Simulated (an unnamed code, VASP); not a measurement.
# SnCl2 (CdI2 type (invented)) in two plane-wave programs, part 3 of 3

Wanted: the spread between two codes on one cell, functional and k mesh. The cell is generated by rule, not measured, and may not be a known phase. The cell is taken from a series of runs on this material, whose earlier steps may have relaxed, scaled, displaced or heated it; both programs get it as it stands.

VASP 6.6.1 and the unnamed code.

So far: Starting point; the unnamed code: zone-centre phonons, PBEsol; VASP: zone-centre phonons, PBEsol.

### 3. VASP: zone-centre phonons, PBEsol (continued)

Level of this step: PBEsol; plane waves and PAW (Sn_d, Cl); invented cell (VASP).

Numbers of over 12 decimals in the logs are rounded to 6 here.

From OUTCAR (step 3):

```text
ion  position               nearest neighbor table
   1  0.000  0.000  0.000-   2 2.84   3 2.84   2 2.84   3 2.84   3 2.84   2 2.84
   2  0.333  0.667  0.245-   1 2.84   1 2.84   1 2.84
   3  0.667  0.333  0.755-   1 2.84   1 2.84   1 2.84

  LATTYP: Found a hexagonal cell.
 ALAT       =     4.1722193381
 C/A-ratio  =     1.4751946559

 Subroutine GETGRP returns: Found 12 space group operations
 (whereof 12 operations were pure point group operations)

The static configuration has the point symmetry D_3d.

 Found     43 irreducible k-points:

   k-points           NKPTS =     43   k-points in BZ     NKDIM =     43   number of bands    NBANDS=     20

   dimension x,y,z NGX =    30 NGY =   30 NGZ =   48
   dimension x,y,z NGXF=    60 NGYF=   60 NGZF=   96

   ENCUT  =  500.0 eV  36.75 Ry    6.06 a.u.   7.61  7.61 11.22*2*pi/ulx,y,z

   NELECT =      28.0000    total number of electrons

 k-points in reciprocal lattice and weights: Automatic mesh
   0.00000000  0.00000000  0.00000000       0.003
   0.11111111  0.00000000  0.00000000       0.019
   0.22222222 -0.00000000  0.00000000       0.019
   0.33333333 -0.00000000  0.00000000       0.019
   0.44444444 -0.00000000  0.00000000       0.019
   0.11111111  0.11111111  0.00000000       0.019
   0.22222222  0.11111111  0.00000000       0.037
   0.33333333  0.11111111  0.00000000       0.037
   0.44444444  0.11111111  0.00000000       0.019
[...]
0.33333333  0.22222222  0.50000000       0.037
   0.33333333  0.33333333  0.50000000       0.006

 average (electrostatic) potential at core
       1-104.3471       2 -93.2028       3 -93.2028

  Total        0.1632208      0.1632208      0.0173215      0.0000000      0.0000000     -0.0000000
  in kB        2.8184139      2.8184139      0.2990995      0.0000000      0.0000000     -0.0000000
  external PRESSURE =       1.9786424 kB  Pullay stress =       0.0000000 kB

  energy-cutoff  :      500.00
  volume of cell :       92.79
      direct lattice vectors                 reciprocal lattice vectors
     4.172219338  0.000000000  0.000000000     0.239680592  0.138379654  0.000000000
    -2.086109669  3.613247937  0.000000000     0.000000000  0.276759308  0.000000000
     0.000000000  0.000000000  6.154835671     0.000000000  0.000000000  0.162473875

 POSITION                                       TOTAL-FORCE (eV/Angst)
 -----------------------------------------------------------------------------------
      0.00000      0.00000      0.00000         0.000000      0.000000      0.000000
     -0.00000      2.40883      1.50674         0.000000      0.000000      0.008644
      2.08611      1.20442      4.64809        -0.000000     -0.000000     -0.008644
 -----------------------------------------------------------------------------------
    total drift:                               -0.000000      0.000000     -0.000000

 MACROSCOPIC STATIC DIELECTRIC TENSOR (including local field effects in DFT)
 ------------------------------------------------------
           4.771616     0.000000     0.000000
           0.000000     4.771616     0.000000
          -0.000000    -0.000000     3.083289
 ------------------------------------------------------

 PIEZOELECTRIC TENSOR (including local field effects)  for field in x, y, z        (C/m^2)
          XX          YY          ZZ          XY          YZ          ZX
  --------------------------------------------------------------------------------
  x     0.00000     0.00000     0.00000     0.00000     0.00000     0.00000
  y     0.00000     0.00000     0.00000     0.00000     0.00000     0.00000
  z     0.00000     0.00000     0.00000     0.00000     0.00000     0.00000

 BORN EFFECTIVE CHARGES (including local field effects) (in |e|, cummulative output)
 ---------------------------------------------------------------------------------
 ion    1
    1     4.18920     0.00000    -0.00000
    2     0.00000     4.18920    -0.00000
    3    -0.00000     0.00000     1.50748
 ion    2
    1    -2.09460    -0.00000    -0.00000
    2    -0.00000    -2.09460     0.00000
    3     0.00000    -0.00000    -0.75374
 ion    3
    1    -2.09460    -0.00000    -0.00000
    2    -0.00000    -2.09460     0.00000
    3     0.00000    -0.00000    -0.75374

 Eigenvectors and eigenvalues of the dynamical matrix
 ----------------------------------------------------

   1 f  =    5.578482 THz    35.050635 2PiTHz  186.078125 cm-1    23.070737 meV
             X         Y         Z           dx          dy          dz
      0.000000  0.000000  0.000000     0.000000    0.000000   -0.609230
     -0.000000  2.408832  1.506743     0.000000   -0.000000    0.560731
      2.086110  1.204416  4.648093    -0.000000    0.000000    0.560731

   2 f  =    5.273905 THz    33.136924 2PiTHz  175.918543 cm-1    21.811110 meV
             X         Y         Z           dx          dy          dz
      0.000000  0.000000  0.000000     0.000000    0.000000   -0.000000
     -0.000000  2.408832  1.506743     0.000000   -0.000000    0.707107
      2.086110  1.204416  4.648093    -0.000000    0.000000   -0.707107

   3 f  =    4.443002 THz    27.916208 2PiTHz  148.202611 cm-1    18.374774 meV
             X         Y         Z           dx          dy          dz
      0.000000  0.000000  0.000000     0.000000   -0.000000    0.000000
     -0.000000  2.408832  1.506743     0.659875    0.254095   -0.000000
      2.086110  1.204416  4.648093    -0.659875   -0.254095    0.000000

   4 f  =    4.443002 THz    27.916208 2PiTHz  148.202611 cm-1    18.374774 meV
             X         Y         Z           dx          dy          dz
      0.000000  0.000000  0.000000    -0.000000    0.000000    0.000000
     -0.000000  2.408832  1.506743     0.254095   -0.659875   -0.000000
      2.086110  1.204416  4.648093    -0.254095    0.659875    0.000000

   5 f  =    1.906869 THz    11.981214 2PiTHz   63.606316 cm-1     7.886174 meV
             X         Y         Z           dx          dy          dz
      0.000000  0.000000  0.000000     0.561550    0.216255    0.000000
     -0.000000  2.408832  1.506743    -0.527025   -0.202959    0.000000
      2.086110  1.204416  4.648093    -0.527025   -0.202959    0.000000

   6 f  =    1.906869 THz    11.981214 2PiTHz   63.606316 cm-1     7.886174 meV
             X         Y         Z           dx          dy          dz
      0.000000  0.000000  0.000000    -0.216255    0.561550   -0.000000
     -0.000000  2.408832  1.506743     0.202959   -0.527025    0.000000
      2.086110  1.204416  4.648093     0.202959   -0.527025    0.000000

   7 f/i=    0.016064 THz     0.100931 2PiTHz    0.535824 cm-1     0.066434 meV
             X         Y         Z           dx          dy          dz
      0.000000  0.000000  0.000000     0.000000    0.000000   -0.792994
     -0.000000  2.408832  1.506743     0.000000    0.000000   -0.430790
      2.086110  1.204416  4.648093     0.000000    0.000000   -0.430790

   8 f/i=    0.023409 THz     0.147086 2PiTHz    0.780853 cm-1     0.096813 meV
             X         Y         Z           dx          dy          dz
      0.000000  0.000000  0.000000    -0.152919    0.783907    0.000000
     -0.000000  2.408832  1.506743    -0.081468    0.417631    0.000000
      2.086110  1.204416  4.648093    -0.081468    0.417631    0.000000

   9 f/i=    0.023409 THz     0.147086 2PiTHz    0.780853 cm-1     0.096813 meV
             X         Y         Z           dx          dy          dz
      0.000000  0.000000  0.000000     0.783907    0.152919    0.000000
     -0.000000  2.408832  1.506743     0.417631    0.081468    0.000000
      2.086110  1.204416  4.648093     0.417631    0.081468    0.000000

 MACROSCOPIC STATIC DIELECTRIC TENSOR IONIC CONTRIBUTION
 ------------------------------------------------------
          52.595408     0.000000    -0.000000
           0.000000    52.595408    -0.000000
          -0.000000    -0.000000     0.786822
 ------------------------------------------------------

 ELASTIC MODULI CONTR FROM IONIC RELAXATION (kBar)
 Direction    XX          YY          ZZ          XY          YZ          ZX
 --------------------------------------------------------------------------------
 XX        -324.0966   -184.5368   -266.1891     -0.0000    126.7998      0.0000
 YY        -184.5368   -324.0966   -266.1891     -0.0000   -126.7998     -0.0000
 ZZ        -266.1891   -266.1891   -278.6158     -0.0000     -0.0000     -0.0000
 XY          -0.0000     -0.0000     -0.0000    -69.7799     -0.0000    113.4220
 YZ         126.7998   -126.7998     -0.0000     -0.0000   -230.4129     -0.0000
 ZX           0.0000     -0.0000     -0.0000    113.4220     -0.0000   -184.3591
 --------------------------------------------------------------------------------

 PIEZOELECTRIC TENSOR IONIC CONTR  for field in x, y, z        (C/m^2)
          XX          YY          ZZ          XY          YZ          ZX
  --------------------------------------------------------------------------------
  x     0.00000    -0.00000    -0.00000     0.00000    -0.00000    -0.00000
  y    -0.00000     0.00000    -0.00000    -0.00000     0.00000     0.00000
  z     0.00000     0.00000     0.00000    -0.00000     0.00000     0.00000
```

### 4. Differences

Known differences besides the potentials themselves: fixed occupations in the unnamed code, narrow Gaussian smearing in VASP; VASP's response is taken on the typed mesh, the unnamed code refines its own for the field response alone; the cutoff is 979.61 eV in the unnamed code and 500 eV in VASP. Total energies have different zeros and are not compared.

Both answers:

| quantity | unnamed code | VASP | difference |
| --- | --- | --- | --- |
| ε∞ xx | 4.76 | 4.77 | -0.26 % |
| ε∞ yy | 4.76 | 4.77 | -0.26 % |
| ε∞ zz | 3.08 | 3.08 | -0.12 % |
| Born charge of Sn1 (mean of the diagonal) (e) | 3.28 | 3.30 | -0.01 |
| Born charge of Cl2 (mean of the diagonal) (e) | -1.64 | -1.65 | +0.01 |
| optical mode 1 to 2 (cm⁻¹) | 64.8 | 63.6 | +1.91 % |
| optical mode 3 to 4 (cm⁻¹) | 148.2 | 148.2 | -0.04 % |
| optical mode 5 (cm⁻¹) | 176.0 | 175.9 | +0.04 % |
| optical mode 6 (cm⁻¹) | 186.2 | 186.1 | +0.07 % |

Modes are paired by rising frequency, not by their patterns, so a pair may set unlike modes beside each other; they are those without the splitting of longitudinal modes.

### 5. Outcome

```json
{"r.m.s. difference of the optical zone-centre modes, each program's sorted by frequency (zone-centre phonons, PBEsol)": "0.70 cm⁻¹", "difference in optical mode 1 to 2 (zone-centre phonons, PBEsol)": "+1.9 %"}
```

The r.m.s. difference of the optical zone-centre modes, each program's sorted by frequency is 0.70 cm⁻¹ (zone-centre phonons, PBEsol). Among the rows given in per cent, the largest difference of the zone-centre phonons, PBEsol pair is in optical mode 1 to 2, +1.9 %. How closely two codes agree says nothing of how well the functional describes the real material.

Run times and hardware (PBEsol, SnCl2, 3 atoms, k-mesh 9×9×4), on shared hosts:

| program | run | cutoff | hardware | wall time |
| --- | --- | --- | --- | --- |
| VASP | DFPT phonons and dielectric response | 500 eV | 2 MPI ranks of Intel Xeon Platinum 8375C at 2.90GHz (Ice Lake) | not given |
| unnamed code | DFPT phonons | 979.6 eV | 4 threads of Arm Neoverse V1 | 2.5 min |

[Lines on the potential files, build, host, timing and source positions are cut from VASP's logs without a mark.]

[Logs are printed without paths, hosts, clocks, repeated set-up lines and the standing remarks that a program may print on its own settings, such as how far it seeks lower states.]

[Hosts, paths, dates, database ids (printed as entryN), source tags and the programs' standing remarks are cut or masked in the printed files.]

[VASP runs that did not converge can be left out without a line of their own.]
